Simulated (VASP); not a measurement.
These are modified Becke-Johnson potential (mBJ), VASP's PBE PAW potentials (set 64) (plane waves; VASP 6.6.1) values and carry that method's errors.

Input for VASP

**POSCAR**
```
Ge
1
    4.1524279449     0.0000000000     0.0000000000
    0.0000000000     4.1524279449     0.0000000000
    0.0000000000     0.0000000000     5.5023580856
Ge
4
Direct
  0.0000000000   0.0000000000   0.0000000000
  0.5000000000   0.0000000000   0.2500000000
  0.5000000000   0.5000000000   0.5000000000
  0.0000000000   0.5000000000   0.7500000000
```

INCAR:
```
! general
SYSTEM =Ge
PREC   =Accurate
ENCUT  =400
LREAL  =.FALSE.
LASPH  =.TRUE.

! electronic loop
EDIFF  =1E-6
NELM   =200
ALGO   =Normal
LMAXMIX=4
LMIXTAU=.TRUE.

! smearing
ISMEAR =0
SIGMA  =0.05

! functional
METAGGA=MBJ

! ions
ISIF   =0

! output
LWAVE  =.FALSE.
LCHARG =.FALSE.
LORBIT =11
```

### KPOINTS
```
Automatic mesh
0
Gamma
6 6 4
0 0 0
```

**KPOINTS_OPT**
```
k-points along high-symmetry lines
15
Line-mode
Reciprocal
  0.000000   0.000000   0.000000 ! GAMMA
  0.500000   0.500000   0.000000 ! S

  0.000000   0.000000   0.000000 ! GAMMA
  0.000000   0.000000   0.500000 ! Z

  0.000000   0.000000   0.000000 ! GAMMA
  0.500000   0.000000   0.000000 ! X

  0.000000   0.000000   0.000000 ! GAMMA
  0.000000   0.500000   0.000000 ! Y

  0.000000   0.000000   0.000000 ! GAMMA
  0.500000   0.000000   0.500000 ! U

  0.000000   0.000000   0.000000 ! GAMMA
  0.000000   0.500000   0.500000 ! T

  0.500000   0.500000   0.000000 ! S
  0.500000   0.500000   0.500000 ! R

  0.000000   0.000000   0.500000 ! Z
  0.500000   0.500000   0.500000 ! R
```

POTCAR, in this order: Ge_d (PBE.64 set). Program: vasp_std. Read from the step before: WAVECAR.

Output

**OSZICAR**
```
       N       E                     dE             d eps       ncg     rms          rms(c)
DAV:   1     0.436829865357E+03    0.43683E+03   -0.69708E+00  2482   0.302E+01    0.249E+00
DAV:   2     0.436747254519E+03   -0.82611E-01   -0.26541E+00  2040   0.104E+01    0.196E+00
DAV:   3     0.437694485030E+03    0.94723E+00   -0.17181E-01  2341   0.410E+00    0.113E+00
DAV:   4     0.438797414062E+03    0.11029E+01   -0.33137E-01  2045   0.344E+00    0.348E-01
DAV:   5     0.438904174897E+03    0.10676E+00   -0.15624E-01  2035   0.320E+00    0.236E-01
DAV:   6     0.439114569290E+03    0.21039E+00   -0.16215E-02  2064   0.631E-01    0.844E-02
DAV:   7     0.439204151132E+03    0.89582E-01   -0.65424E-03  2103   0.411E-01    0.538E-02
DAV:   8     0.439233550452E+03    0.29399E-01   -0.34641E-03  2107   0.280E-01    0.316E-02
DAV:   9     0.439241199480E+03    0.76490E-02   -0.33781E-04  2527   0.215E-01    0.191E-02
DAV:  10     0.439258602254E+03    0.17403E-01   -0.18444E-04  2036   0.580E-02    0.526E-03
DAV:  11     0.439257614471E+03   -0.98778E-03   -0.35596E-05  1813   0.439E-02    0.410E-03
DAV:  12     0.439259777587E+03    0.21631E-02   -0.86029E-06  1724   0.146E-02    0.323E-03
DAV:  13     0.439259553623E+03   -0.22396E-03   -0.14437E-06  1474   0.124E-02    0.212E-03
DAV:  14     0.439257489045E+03   -0.20646E-02   -0.23641E-06  1562   0.551E-03    0.790E-04
DAV:  15     0.439257178172E+03   -0.31087E-03   -0.12417E-07  1017   0.399E-03    0.626E-04
DAV:  16     0.439256713973E+03   -0.46420E-03   -0.46737E-08  1030   0.145E-03    0.258E-04
DAV:  17     0.439256584950E+03   -0.12902E-03   -0.20989E-08  1021   0.159E-03    0.183E-04
DAV:  18     0.439256270155E+03   -0.31479E-03   -0.10230E-08  1028   0.795E-04    0.561E-05
DAV:  19     0.439256303893E+03    0.33738E-04   -0.70622E-09  1018   0.563E-04    0.373E-05
DAV:  20     0.439256277946E+03   -0.25947E-04   -0.17187E-09  1026   0.301E-04    0.207E-05
DAV:  21     0.439256265827E+03   -0.12119E-04   -0.73136E-10  1026   0.209E-04    0.192E-05
DAV:  22     0.439256261604E+03   -0.42234E-05   -0.29633E-10  1026   0.126E-04    0.222E-05
DAV:  23     0.439256251649E+03   -0.99549E-05   -0.25813E-10  1018   0.132E-04    0.116E-05
DAV:  24     0.439256233386E+03   -0.18263E-04   -0.53847E-11  1002   0.557E-05    0.606E-06
DAV:  25     0.439256238362E+03    0.49762E-05   -0.33102E-11  1002   0.602E-05    0.587E-06
DAV:  26     0.439256235917E+03   -0.24454E-05   -0.69627E-12  1002   0.226E-05    0.408E-06
DAV:  27     0.439256234902E+03   -0.10147E-05   -0.66880E-12  1002   0.149E-05    0.387E-06
DAV:  28     0.439256230969E+03   -0.39324E-05   -0.52366E-13  1002   0.174E-05    0.116E-06
DAV:  29     0.439256229914E+03   -0.10558E-05    0.12478E-12  1002   0.101E-05    0.512E-07
DAV:  30     0.439256230104E+03    0.19004E-06   -0.24908E-12  1002   0.625E-06
   1 F= 0.43925623E+03 E0= 0.43925640E+03  d E =-.340948E-03
       N       E                     dE             ncg
       N       E                     dE             ncg
       N       E                     dE             ncg
       N       E                     dE             ncg
```

OUTCAR:
```
------------------------ aborting loop because EDIFF is reached ----------------------------------------
  volume of cell :       94.88
      direct lattice vectors                 reciprocal lattice vectors
     4.152427945  0.000000000  0.000000000     0.240822963  0.000000000  0.000000000
     0.000000000  4.152427945  0.000000000     0.000000000  0.240822963  0.000000000
     0.000000000  0.000000000  5.502358086     0.000000000  0.000000000  0.181740262
 POSITION                                       TOTAL-FORCE (eV/Angst)
 -----------------------------------------------------------------------------------
      0.00000      0.00000      0.00000         0.000000     -0.000000      0.000000
      2.07621      0.00000      1.37559        -0.000000     -0.000000     -0.000000
      2.07621      2.07621      2.75118        -0.000000      0.000000      0.000000
      0.00000      2.07621      4.12677        -0.000000      0.000000      0.000000
 -----------------------------------------------------------------------------------
    total drift:                                0.000000      0.000000      0.000000
  FREE ENERGIE OF THE ION-ELECTRON SYSTEM (eV)
  ---------------------------------------------------
  free  energy   TOTEN  =       439.2562301036 eV

  energy  without entropy=      439.2565710512  energy(sigma->0) =      439.25640058

     CMBJ =    1.0000

     CMBJA=   -0.0120

     CMBJB=    1.0230

     CMBJE=    0.5000

    CMBJ =    1.2122

 total charge

# of ion       s       p       d       tot
------------------------------------------
    1        1.001   1.200  10.014  12.214
    2        1.001   1.200  10.014  12.214
    3        1.001   1.200  10.014  12.214
    4        1.001   1.200  10.014  12.214
--------------------------------------------------
tot          4.002   4.801  40.055  48.858
```
(Selected blocks of OUTCAR.)

### OUTCAR
```
 val. band max:        4.8756786652   @ k =   0.0000   0.0000   0.0000

 cond. band min:       4.9129638454   @ k =   0.0000   0.0000   0.0000


 Fermi energy:         4.8943212549

 k-point     1 :       0.0000    0.0000    0.0000
  band No.  band energies     occupation
      1     -20.4884      2.00000
      2     -20.4884      2.00000
      3     -20.4787      2.00000
      4     -20.4643      2.00000
      5     -20.4643      2.00000
      6     -20.4086      2.00000
      7     -20.4074      2.00000
      8     -20.3991      2.00000
      9     -20.3991      2.00000
     10     -20.3062      2.00000
     11     -20.3062      2.00000
     12     -20.2901      2.00000
     13     -20.2901      2.00000
     14     -20.2598      2.00000
     15     -20.2598      2.00000
     16     -20.2350      2.00000
     17     -20.2336      2.00000
     18     -20.2189      2.00000
     19     -20.2189      2.00000
     20     -20.2106      2.00000
     21      -7.6712      2.00000
     22      -3.7505      2.00000
     23      -3.7505      2.00000
     24       1.4673      2.00000
     25       1.4673      2.00000
     26       4.4120      2.00000
     27       4.4120      2.00000
     28       4.8757      1.40201
     29       4.9130      0.59799
     30       5.5713      0.00000
     31       5.5713      0.00000
     32       7.2130      0.00000
     33       7.5008      0.00000

 k-point     2 :       0.1667    0.0000    0.0000
  band No.  band energies     occupation
      1     -20.5007      2.00000
      2     -20.4886      2.00000
      3     -20.4834      2.00000
      4     -20.4707      2.00000
      5     -20.4650      2.00000
      6     -20.3997      2.00000
      7     -20.3997      2.00000
      8     -20.3961      2.00000
      9     -20.3723      2.00000
     10     -20.3168      2.00000
     11     -20.3114      2.00000
     12     -20.3045      2.00000
     13     -20.2901      2.00000
     14     -20.2701      2.00000
     15     -20.2650      2.00000
...
```

mBJ is a potential without an energy functional, so only the levels count. The gap at Γ is just 0.04 eV, less than the smearing width of 0.05 eV, so both edge states are partly filled. Spin–orbit coupling is left out, and in Ge it can shift the band edges by about as much as so small a gap. Whether this film has a gap at all is therefore left open.

The compound is Ge in the diamond structure. This cell is a film held at an in-plane strain of +3 % and +3 %.
